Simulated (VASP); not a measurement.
Level of theory: r2SCAN+rVV10, VASP's PBE PAW potentials (set 64) (plane waves; VASP).

A VASP calculation is set up with these files.

File POSCAR:
```
MoP
1
    3.2230000000     0.0000000000     0.0000000000
   -1.6115000000     2.7912000000     0.0000000000
    0.0000000000     0.0000000000     3.1910000000
Mo P
1 1
Direct
  0.0000000000   0.0000000000   0.0000000000
  0.3333330000   0.6666670000   0.5000000000
```

**INCAR**
```
SYSTEM = MoP
PREC = Accurate
ENCUT = 400
EDIFF = 1E-6
NELM = 100
ALGO = Normal
LREAL = .FALSE.
LASPH = .TRUE.
ISMEAR = 0
SIGMA = 0.05
METAGGA = R2SCAN
LUSE_VDW = .TRUE.
BPARAM = 11.95
CPARAM = 0.0093
LMIXTAU = .TRUE.
LMAXMIX = 4
LWAVE = .FALSE.
LCHARG = .FALSE.
IBRION = 2
ISIF = 3
NSW = 60
EDIFFG = -0.01
```

**KPOINTS**
```
Automatic mesh
0
Gamma
9 9 8
0 0 0
```

POTCAR, in this order: Mo_sv P (PBE.64 set). Program: vasp_std.

Output of the run:

File OSZICAR:
```
       N       E                     dE             d eps       ncg     rms          rms(c)
DAV:   1     0.781464489632E+02    0.78146E+02   -0.90280E+03  1568   0.117E+03
DAV:   2    -0.408379417630E+02   -0.11898E+03   -0.11664E+03  1845   0.330E+02
DAV:   3    -0.435720239627E+02   -0.27341E+01   -0.26730E+01  1955   0.463E+01
DAV:   4    -0.435905190156E+02   -0.18495E-01   -0.18490E-01  1745   0.404E+00
DAV:   5    -0.435907004253E+02   -0.18141E-03   -0.18141E-03  1945   0.364E-01    0.251E+01
DAV:   6    -0.360927130315E+02    0.74980E+01   -0.71043E+00  1710   0.296E+01    0.471E+00
DAV:   7    -0.360759951127E+02    0.16718E-01   -0.54805E-01  1655   0.781E+00    0.369E+00
DAV:   8    -0.360516788537E+02    0.24316E-01   -0.30523E-01  1595   0.554E+00    0.744E-01
DAV:   9    -0.361827469439E+02   -0.13107E+00   -0.10163E-01  1580   0.339E+00    0.221E-01
DAV:  10    -0.361839728549E+02   -0.12259E-02   -0.42493E-03  1810   0.660E-01    0.138E-01
DAV:  11    -0.361830649171E+02    0.90794E-03   -0.35434E-03  1615   0.610E-01    0.738E-02
DAV:  12    -0.361844812226E+02   -0.14163E-02   -0.13772E-03  1570   0.359E-01    0.384E-02
DAV:  13    -0.361847040858E+02   -0.22286E-03   -0.21640E-04  1650   0.157E-01    0.234E-02
DAV:  14    -0.361846802253E+02    0.23861E-04   -0.16206E-05  1850   0.406E-02    0.626E-03
DAV:  15    -0.361847039242E+02   -0.23699E-04   -0.10762E-05  1605   0.309E-02    0.266E-03
DAV:  16    -0.361846992837E+02    0.46404E-05   -0.11916E-06   930   0.119E-02    0.224E-03
DAV:  17    -0.361847007004E+02   -0.14166E-05   -0.11158E-07   780   0.360E-03    0.140E-03
DAV:  18    -0.361846993128E+02    0.13876E-05   -0.13293E-07   780   0.371E-03    0.523E-04
DAV:  19    -0.361847000482E+02   -0.73541E-06   -0.20994E-08   780   0.148E-03
   1 F= -.36184700E+02 E0= -.36183999E+02  d E =-.361847E+02
       N       E                     dE             d eps       ncg     rms          rms(c)
DAV:   1    -0.361937107849E+02   -0.90115E-02   -0.28419E-01  1650   0.667E+00    0.113E+00
DAV:   2    -0.361845670137E+02    0.91438E-02   -0.36516E-02  1620   0.204E+00    0.204E-01
DAV:   3    -0.361844451638E+02    0.12185E-03   -0.96655E-04  1720   0.338E-01    0.104E-01
DAV:   4    -0.361842202891E+02    0.22487E-03   -0.71664E-04  1640   0.243E-01    0.455E-02
DAV:   5    -0.361841898492E+02    0.30440E-04   -0.34946E-04  1600   0.206E-01    0.413E-02
DAV:   6    -0.361842617264E+02   -0.71877E-04   -0.25680E-04  1585   0.176E-01    0.145E-02
DAV:   7    -0.361843242167E+02   -0.62490E-04   -0.69756E-05  1565   0.951E-02    0.295E-03
DAV:   8    -0.361843362538E+02   -0.12037E-04   -0.55292E-06  1675   0.264E-02    0.250E-03
DAV:   9    -0.361843361028E+02    0.15098E-06   -0.47387E-07   780   0.714E-03
   2 F= -.36184336E+02 E0= -.36183558E+02  d E =0.363945E-03
       N       E                     dE             d eps       ncg     rms          rms(c)
DAV:   1    -0.361886408868E+02   -0.43046E-02   -0.11271E-01  1655   0.421E+00    0.699E-01
DAV:   2    -0.361850014389E+02    0.36394E-02   -0.15056E-02  1620   0.130E+00    0.128E-01
DAV:   3    -0.361849552456E+02    0.46193E-04   -0.40030E-04  1690   0.214E-01    0.645E-02
DAV:   4    -0.361848542085E+02    0.10104E-03   -0.28308E-04  1660   0.152E-01    0.280E-02
DAV:   5    -0.361848560032E+02   -0.17947E-05   -0.12373E-04  1610   0.122E-01    0.250E-02
DAV:   6    -0.361848513555E+02    0.46478E-05   -0.10324E-04  1585   0.111E-01    0.915E-03
DAV:   7    -0.361848910756E+02   -0.39720E-04   -0.33431E-05  1570   0.656E-02    0.176E-03
DAV:   8    -0.361848930509E+02   -0.19752E-05   -0.19831E-06  1046   0.158E-02    0.139E-03
DAV:   9    -0.361848936744E+02   -0.62350E-06   -0.25113E-07   780   0.551E-03
   3 F= -.36184894E+02 E0= -.36184164E+02  d E =-.193626E-03
       N       E                     dE             d eps       ncg     rms          rms(c)
DAV:   1    -0.361853341418E+02   -0.44109E-03   -0.15942E-02  1570   0.146E+00    0.175E-01
DAV:   2    -0.361849331369E+02    0.40100E-03   -0.10264E-03  1580   0.346E-01    0.473E-02
DAV:   3    -0.361849338693E+02   -0.73239E-06   -0.85680E-05  1780   0.959E-02    0.231E-02
DAV:   4    -0.361849153240E+02    0.18545E-04   -0.41000E-05  1675   0.570E-02    0.971E-03
DAV:   5    -0.361849154382E+02   -0.11413E-06   -0.26968E-05  1610   0.570E-02    0.819E-03
DAV:   6    -0.361849212940E+02   -0.58558E-05   -0.11493E-05  1600   0.373E-02    0.251E-03
DAV:   7    -0.361849223091E+02   -0.10152E-05   -0.70203E-07   780   0.943E-03    0.864E-04
DAV:   8    -0.361849219513E+02    0.35782E-06   -0.15358E-07   780   0.412E-03
   4 F= -.36184922E+02 E0= -.36184163E+02  d E =-.282769E-04
```

### OUTCAR
```
------------------------ aborting loop because EDIFF is reached ----------------------------------------
  FORCE on cell =-STRESS in cart. coord.  units (eV):
  Direction    XX          YY          ZZ          XY          YZ          ZX
  --------------------------------------------------------------------------------------
  Total       -0.0129212     -0.0129212      0.0060650     -0.0000000      0.0000000      0.0000000
  in kB       -0.7222012     -0.7222013      0.3389879     -0.0000000      0.0000000      0.0000000
  external PRESSURE =      -0.3684715 kB  Pullay stress =       0.0000000 kB
  volume of cell :       28.67
      direct lattice vectors                 reciprocal lattice vectors
     3.224771802  0.000000000  0.000000000     0.310099462  0.179036000 -0.000000000
    -1.612385901  2.792734426  0.000000000    -0.000000000  0.358072000  0.000000000
     0.000000000  0.000000000  3.182922630     0.000000000 -0.000000000  0.314176660
 POSITION                                       TOTAL-FORCE (eV/Angst)
 -----------------------------------------------------------------------------------
      0.00000      0.00000      0.00000         0.000000      0.000000      0.000000
     -0.00000      1.86182      1.59146        -0.000000     -0.000000      0.000000
 -----------------------------------------------------------------------------------
    total drift:                                0.000189     -0.000108     -0.000000
  FREE ENERGIE OF THE ION-ELECTRON SYSTEM (eV)
  ---------------------------------------------------
  free  energy   TOTEN  =       -36.1849219513 eV

  energy  without entropy=      -36.1834031718  energy(sigma->0) =      -36.18416256

 reached required accuracy - stopping structural energy minimisation
```
(Selected blocks of OUTCAR.)

File CONTCAR:
```
MoP
   1.00000000000000
     3.2247718018109759    0.0000000000000000    0.0000000000000000
    -1.6123859009054879    2.7927344255824136    0.0000000000000000
     0.0000000000000000    0.0000000000000000    3.1829226302676408
  Mo              P
     1     1
Direct
     0.0000000000000000    0.0000000000000000    0.0000000000000000
     0.3333330000000032    0.6666669999999968    0.5000000000000000
```

File OUTCAR:
```
 val. band max:       11.8976494570   @ k =   0.2222   0.1111   0.3750

 cond. band min:      11.9795384288   @ k =   0.3333   0.0000   0.2500


 Fermi energy:        11.9275660170

 k-point     1 :       0.0000    0.0000    0.0000
  band No.  band energies     occupation
      1     -51.1895      2.00000
      2     -24.6118      2.00000
      3     -24.4111      2.00000
      4     -24.4111      2.00000
      5      -2.7205      2.00000
      6       7.6430      2.00000
      7       8.4144      2.00000
      8       8.4144      2.00000
      9      11.1547      2.00000
     10      12.1998      0.00000
     11      12.1998      0.00000
     12      16.2917      0.00000
     13      16.2918      0.00000

 k-point     2 :       0.1111    0.0000    0.0000
  band No.  band energies     occupation
      1     -51.1852      2.00000
      2     -24.6058      2.00000
      3     -24.4562      2.00000
      4     -24.4215      2.00000
      5      -2.4832      2.00000
      6       7.4213      2.00000
      7       8.3162      2.00000
      8       8.6158      2.00000
      9      10.1302      2.00000
     10      12.1052      0.00000
     11      13.4054      0.00000
     12      15.4030      0.00000
     13      15.8512      0.00000

 k-point     3 :       0.2222    0.0000    0.0000
  band No.  band energies     occupation
      1     -51.1743      2.00000
      2     -24.5906      2.00000
      3     -24.5683      2.00000
      4     -24.4472      2.00000
      5      -1.8207      2.00000
      6       6.4818      2.00000
      7       8.4885      2.00000
      8       9.0024      2.00000
      9       9.1635      2.00000
     10      11.8771      1.84633
     11      14.0731      0.00000
     12      14.9764      0.00000
     13      15.0182      0.00000

 k-point     4 :       0.3333    0.0000    0.0000
  band No.  band energies     occupation
      1     -51.1618      2.00000
      2     -24.6932      2.00000
      3     -24.5729      2.00000
...
```

The structure comes from a measured MoP entry (P-6m2) of the Crystallography Open Database, whose conditions weren't checked. This run relaxes it. Symmetry was kept, so distortions that lower it aren't found. The electron count is odd and the run is not spin-polarised, which forces a metal.
